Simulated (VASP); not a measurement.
Method: PBE GGA, VASP's PBE PAW potentials (set 64) (plane waves; VASP).

A VASP calculation is set up with these files.

**INCAR**
```
# general
SYSTEM =Tc(001) slab
PREC   =Normal
ENCUT  =400
LREAL  =F
LASPH  =T

# electronic loop
EDIFF  =1E-5
NELM   =100
NELMIN =4
ALGO   =Normal
LMAXMIX=4

# smearing
ISMEAR =1
SIGMA  =0.1

# functional
GGA    =PE

# ions
IBRION =2
NSW    =50
ISIF   =2
EDIFFG =-0.03

# output
LWAVE  =T
LCHARG =F

# other
LDIPOL =T
IDIPOL =3
DIPOL  =0.5 0.5 0.5
```

File POSCAR:
```
Tc(001) slab
1
    2.7473869682     0.0000000000     0.0000000000
   -1.3736934841     2.3793073031     0.0000000000
    0.0000000000     0.0000000000    32.6445313574
Tc
8
Direct
  0.6666670000   0.3333330000   0.3314650000
  0.3333330000   0.6666670000   0.2640510000
  0.6666670000   0.3333330000   0.4662930000
  0.3333330000   0.6666670000   0.3988790000
  0.6666670000   0.3333330000   0.6011210000
  0.3333330000   0.6666670000   0.5337070000
  0.6666670000   0.3333330000   0.7359490000
  0.3333330000   0.6666670000   0.6685350000
```

**KPOINTS**
```
Automatic mesh
0
Gamma
12 12 1
0 0 0
```

POTCAR, in this order: Tc_pv (PBE.64 set). Program: vasp_std.

Output of the run:

**OSZICAR**
```
...
DAV:   4    -0.874204627208E+02   -0.19409E+01   -0.18681E+01  3106   0.138E+01
DAV:   5    -0.874923068910E+02   -0.71844E-01   -0.70069E-01  3110   0.201E+00    0.447E+01
DAV:   6    -0.140475809895E+03   -0.52984E+02   -0.31319E+02  3628   0.816E+01    0.417E+01
DAV:   7    -0.202756272482E+03   -0.62280E+02   -0.19590E+03  3398   0.853E+01    0.548E+01
DAV:   8    -0.900202737832E+02    0.11274E+03   -0.26872E+02  3048   0.437E+01    0.241E+01
DAV:   9    -0.818990925505E+02    0.81212E+01   -0.87604E+01  3176   0.315E+01    0.101E+01
DAV:  10    -0.810570993888E+02    0.84199E+00   -0.14733E+01  3120   0.128E+01    0.474E+00
DAV:  11    -0.810635600131E+02   -0.64606E-02   -0.18727E+00  3130   0.524E+00    0.380E+00
DAV:  12    -0.810634172784E+02    0.14273E-03   -0.10288E+00  3128   0.666E+00    0.358E+00
DAV:  13    -0.810228439310E+02    0.40573E-01   -0.58086E-02  2872   0.117E+00    0.338E+00
DAV:  14    -0.810100732714E+02    0.12771E-01   -0.56300E-03  3096   0.261E-01    0.325E+00
DAV:  15    -0.807638740053E+02    0.24620E+00   -0.95349E-01  3234   0.524E+00    0.199E+00
DAV:  16    -0.807470135735E+02    0.16860E-01   -0.12136E-01  2830   0.236E+00    0.911E-01
DAV:  17    -0.807424847019E+02    0.45289E-02   -0.78359E-03  3088   0.517E-01    0.719E-01
DAV:  18    -0.807346509561E+02    0.78337E-02   -0.33830E-02  3128   0.118E+00    0.233E-01
DAV:  19    -0.807364859215E+02   -0.18350E-02   -0.12406E-02  3094   0.710E-01    0.357E-01
DAV:  20    -0.807349292297E+02    0.15567E-02   -0.34688E-03  2968   0.405E-01    0.169E-01
DAV:  21    -0.807346288329E+02    0.30040E-03   -0.20441E-03  3106   0.257E-01    0.563E-02
DAV:  22    -0.807346860392E+02   -0.57206E-04   -0.22610E-04  2972   0.875E-02    0.500E-02
DAV:  23    -0.807347598597E+02   -0.73821E-04   -0.23938E-04  2486   0.880E-02    0.216E-02
DAV:  24    -0.807348081162E+02   -0.48256E-04   -0.26275E-05  2002   0.264E-02    0.212E-02
DAV:  25    -0.807348678418E+02   -0.59726E-04   -0.45389E-05  2088   0.458E-02    0.116E-02
DAV:  26    -0.807348939768E+02   -0.26135E-04   -0.89115E-06  1580   0.160E-02    0.111E-02
DAV:  27    -0.807349097215E+02   -0.15745E-04   -0.95869E-06  1674   0.211E-02    0.510E-03
DAV:  28    -0.807349199677E+02   -0.10246E-04   -0.27867E-06  1450   0.884E-03    0.274E-03
DAV:  29    -0.807349309588E+02   -0.10991E-04   -0.10897E-06  1352   0.579E-03    0.179E-03
DAV:  30    -0.807349379847E+02   -0.70259E-05   -0.73696E-07  1374   0.346E-03
   1 F= -.80734938E+02 E0= -.80736666E+02  d E =-.807349E+02
       N       E                     dE             d eps       ncg     rms          rms(c)
DAV:   1    -0.802167381684E+02    0.51819E+00   -0.19027E+02  3070   0.110E+02    0.225E+00
DAV:   2    -0.817837435676E+02   -0.15670E+01   -0.11232E+01  2828   0.191E+01    0.564E+00
DAV:   3    -0.811146030540E+02    0.66914E+00   -0.63520E+00  3198   0.117E+01    0.270E+00
DAV:   4    -0.810122397127E+02    0.10236E+00   -0.10756E+00  3308   0.548E+00    0.159E+00
DAV:   5    -0.809867797355E+02    0.25460E-01   -0.34399E-01  3248   0.380E+00    0.127E+00
DAV:   6    -0.809684816394E+02    0.18298E-01   -0.11773E-01  3094   0.215E+00    0.333E-01
DAV:   7    -0.809668199647E+02    0.16617E-02   -0.14119E-02  2984   0.739E-01    0.149E-01
DAV:   8    -0.809672097164E+02   -0.38975E-03   -0.45046E-03  3116   0.469E-01    0.169E-01
DAV:   9    -0.809667911276E+02    0.41859E-03   -0.25540E-03  3018   0.366E-01    0.428E-02
DAV:  10    -0.809667777112E+02    0.13416E-04   -0.22588E-04  2948   0.939E-02    0.208E-02
DAV:  11    -0.809667791456E+02   -0.14344E-05   -0.19470E-05  1810   0.308E-02
   2 F= -.80966779E+02 E0= -.80966379E+02  d E =-.231841E+00
       N       E                     dE             d eps       ncg     rms          rms(c)
DAV:   1    -0.809076778411E+02    0.59100E-01   -0.22912E+01  3062   0.382E+01    0.738E-01
DAV:   2    -0.811103100496E+02   -0.20263E+00   -0.13441E+00  2944   0.696E+00    0.206E+00
DAV:   3    -0.809964117200E+02    0.11390E+00   -0.65788E-01  3196   0.483E+00    0.809E-01
DAV:   4    -0.809895781154E+02    0.68336E-02   -0.55201E-02  3150   0.155E+00    0.516E-01
DAV:   5    -0.809903241999E+02   -0.74608E-03   -0.29665E-02  3070   0.120E+00    0.563E-01
DAV:   6    -0.809868304976E+02    0.34937E-02   -0.23760E-02  3408   0.104E+00    0.144E-01
DAV:   7    -0.809866173816E+02    0.21312E-03   -0.40259E-03  3202   0.424E-01    0.128E-01
DAV:   8    -0.809864529855E+02    0.16440E-03   -0.10366E-03  3016   0.236E-01    0.572E-02
DAV:   9    -0.809863939777E+02    0.59008E-04   -0.38156E-04  2896   0.129E-01    0.234E-02
DAV:  10    -0.809863889196E+02    0.50581E-05   -0.61588E-05  2442   0.473E-02
   3 F= -.80986389E+02 E0= -.80985154E+02  d E =-.251451E+00
       N       E                     dE             d eps       ncg     rms          rms(c)
DAV:   1    -0.809533550535E+02    0.33039E-01   -0.17397E+01  3068   0.317E+01    0.490E-01
DAV:   2    -0.810194052946E+02   -0.66050E-01   -0.61284E-01  2628   0.460E+00    0.111E+00
DAV:   3    -0.810102392988E+02    0.91660E-02   -0.10960E-01  3210   0.246E+00    0.656E-01
DAV:   4    -0.810040651350E+02    0.61742E-02   -0.39459E-02  3418   0.131E+00    0.459E-01
DAV:   5    -0.810037943152E+02    0.27082E-03   -0.73100E-03  3226   0.570E-01    0.433E-01
DAV:   6    -0.810035443893E+02    0.24993E-03   -0.15880E-02  3420   0.866E-01    0.354E-01
DAV:   7    -0.810015511356E+02    0.19933E-02   -0.11561E-02  3256   0.773E-01    0.738E-02
DAV:   8    -0.810014987225E+02    0.52413E-04   -0.73287E-04  3206   0.175E-01    0.255E-02
DAV:   9    -0.810014909524E+02    0.77702E-05   -0.72585E-05  2668   0.381E-02
   4 F= -.81001491E+02 E0= -.81001103E+02  d E =-.151020E-01
       N       E                     dE             d eps       ncg     rms          rms(c)
DAV:   1    -0.810001548048E+02    0.13439E-02   -0.64343E-01  3068   0.614E+00    0.905E-02
DAV:   2    -0.810023665305E+02   -0.22117E-02   -0.21500E-02  2604   0.854E-01    0.194E-01
DAV:   3    -0.810020490817E+02    0.31745E-03   -0.20914E-03  3180   0.366E-01    0.991E-02
DAV:   4    -0.810020164713E+02    0.32610E-04   -0.91632E-04  3210   0.213E-01    0.933E-02
DAV:   5    -0.810019845092E+02    0.31962E-04   -0.43993E-04  2694   0.142E-01    0.852E-02
DAV:   6    -0.810019748434E+02    0.96658E-05   -0.57892E-04  2802   0.161E-01    0.703E-02
DAV:   7    -0.810019000531E+02    0.74790E-04   -0.42662E-04  3056   0.152E-01    0.149E-02
DAV:   8    -0.810018986817E+02    0.13715E-05   -0.25316E-05  1926   0.356E-02
   5 F= -.81001899E+02 E0= -.81001694E+02  d E =-.155098E-01
       N       E                     dE             d eps       ncg     rms          rms(c)
DAV:   1    -0.810018701186E+02    0.29935E-04   -0.97944E-03  3076   0.762E-01    0.115E-02
DAV:   2    -0.810019058803E+02   -0.35762E-04   -0.33343E-04  2644   0.111E-01    0.277E-02
DAV:   3    -0.810018978885E+02    0.79918E-05   -0.39380E-05  1992   0.518E-02    0.144E-02
DAV:   4    -0.810018965094E+02    0.13790E-05   -0.10080E-05  1544   0.232E-02
   6 F= -.81001897E+02 E0= -.81001667E+02  d E =-.155076E-01
       N       E                     dE             d eps       ncg     rms          rms(c)
DAV:   1    -0.810006663291E+02    0.12316E-02   -0.52719E-01  3084   0.586E+00    0.104E-01
DAV:   2    -0.810033563319E+02   -0.26900E-02   -0.23229E-02  2780   0.928E-01    0.250E-01
DAV:   3    -0.810028300929E+02    0.52624E-03   -0.71025E-03  3284   0.637E-01    0.159E-01
DAV:   4    -0.810023956199E+02    0.43447E-03   -0.25443E-03  3380   0.360E-01    0.842E-02
DAV:   5    -0.810023873175E+02    0.83023E-05   -0.34912E-04  2854   0.121E-01    0.838E-02
DAV:   6    -0.810023542618E+02    0.33056E-04   -0.46619E-04  3064   0.159E-01    0.414E-02
DAV:   7    -0.810023271782E+02    0.27084E-04   -0.24705E-04  2680   0.117E-01    0.190E-02
DAV:   8    -0.810023229233E+02    0.42549E-05   -0.27625E-05  1964   0.396E-02
   7 F= -.81002323E+02 E0= -.81002141E+02  d E =-.426414E-03
```

File OUTCAR:
```
------------------------ aborting loop because EDIFF is reached ----------------------------------------
  FORCE on cell =-STRESS in cart. coord.  units (eV):
  Direction    XX          YY          ZZ          XY          YZ          ZX
  --------------------------------------------------------------------------------------
  Total       -2.6440667     -2.6440676     -0.4711939      0.0000000     -0.0000000     -0.0000000
  in kB      -19.8519049    -19.8519115     -3.5377690      0.0000000     -0.0000000     -0.0000000
  external PRESSURE =     -14.4138618 kB  Pullay stress =       0.0000000 kB
  volume of cell :      213.39
      direct lattice vectors                 reciprocal lattice vectors
     2.747386968  0.000000000  0.000000000     0.363982217  0.210145196  0.000000000
    -1.373693484  2.379307303  0.000000000     0.000000000  0.420290392  0.000000000
     0.000000000  0.000000000 32.644531357     0.000000000  0.000000000  0.030633002
 POSITION                                       TOTAL-FORCE (eV/Angst)
 -----------------------------------------------------------------------------------
      1.37369      0.79310     10.73530        -0.000000     -0.000000     -0.027950
     -0.00000      1.58621      8.68924        -0.000000      0.000000      0.003041
      1.37369      0.79310     15.16973        -0.000000      0.000000     -0.019636
     -0.00000      1.58621     13.06054        -0.000000      0.000000     -0.017261
      1.37369      0.79310     19.58399         0.000000     -0.000000      0.017261
     -0.00000      1.58621     17.47480         0.000000      0.000000      0.019636
      1.37369      0.79310     23.95529         0.000000      0.000000     -0.003041
     -0.00000      1.58621     21.90923         0.000000      0.000000      0.027950
 -----------------------------------------------------------------------------------
    total drift:                                0.000000      0.000000      0.000000
  FREE ENERGIE OF THE ION-ELECTRON SYSTEM (eV)
  ---------------------------------------------------
  free  energy   TOTEN  =       -81.0023229233 eV

  energy  without entropy=      -81.0017782799  energy(sigma->0) =      -81.00214138

 reached required accuracy - stopping structural energy minimisation
```
(Selected blocks of OUTCAR.)

CONTCAR:
```
Tc(001) slab
   1.00000000000000
     2.7473869681999998    0.0000000000000000    0.0000000000000000
    -1.3736934840999999    2.3793073031000000    0.0000000000000000
     0.0000000000000000    0.0000000000000000   32.6445313573999982
  Tc
     8
Direct
     0.6666669999999968    0.3333330000000032    0.3288543745671793
     0.3333330000000032    0.6666669999999968    0.2661775086980905
     0.6666669999999968    0.3333330000000032    0.4646944581803720
     0.3333330000000032    0.6666669999999968    0.4000835162233194
     0.6666669999999968    0.3333330000000032    0.5999164837766806
     0.3333330000000032    0.6666669999999968    0.5353055418196280
     0.6666669999999968    0.3333330000000032    0.7338224913019095
     0.3333330000000032    0.6666669999999968    0.6711456254328207
```

**OUTCAR**
```
 val. band max:        4.6894015591   @ k =   0.0833   0.0000   0.0000

 cond. band min:       4.7156521611   @ k =   0.5000   0.0000   0.0000


 Fermi energy:         4.7091350870

 k-point     1 :       0.0000    0.0000    0.0000
  band No.  band energies     occupation
      1     -34.7384      2.00000
      2     -34.6797      2.00000
      3     -34.5229      2.00000
      4     -34.3447      2.00000
      5     -33.8576      2.00000
      6     -33.6819      2.00000
      7     -33.6819      2.00000
      8     -33.6810      2.00000
      9     -33.6792      2.00000
     10     -33.6792      2.00000
     11     -33.6397      2.00000
     12     -33.6397      2.00000
     13     -33.6151      2.00000
     14     -33.6151      2.00000
     15     -33.5599      2.00000
     16     -33.5180      2.00000
     17     -33.5180      2.00000
     18     -33.4836      2.00000
     19     -33.4835      2.00000
     20     -33.4645      2.00000
     21     -33.4511      2.00000
     22     -33.4511      2.00000
     23     -33.4505      2.00000
     24     -33.4505      2.00000
     25      -2.4351      2.00000
     26      -2.0356      2.00000
     27      -1.4511      2.00000
     28      -0.8325      2.00000
     29      -0.6775      2.00000
     30      -0.6071      2.00000
     31      -0.4959      2.00000
     32      -0.4956      2.00000
     33       2.5482      2.00000
     34       2.7939      2.00000
     35       2.9162      2.00000
     36       2.9162      2.00000
     37       2.9306      2.00000
     38       2.9306      2.00000
     39       2.9879      2.00000
     40       2.9879      2.00000
     41       3.0385      2.00000
     42       3.0385      2.00000
     43       3.0713      2.00000
     44       3.1775      2.00000
     45       3.1775      2.00000
     46       3.2889      2.00000
     47       3.3374      2.00000
     48       3.3374      2.00000
     49       3.3688      2.00000
     50       3.5140      2.00000
     51       3.5140      2.00000
...
```

The cell is a thin slab with vacuum, built from Tc (hcp): (001) face.
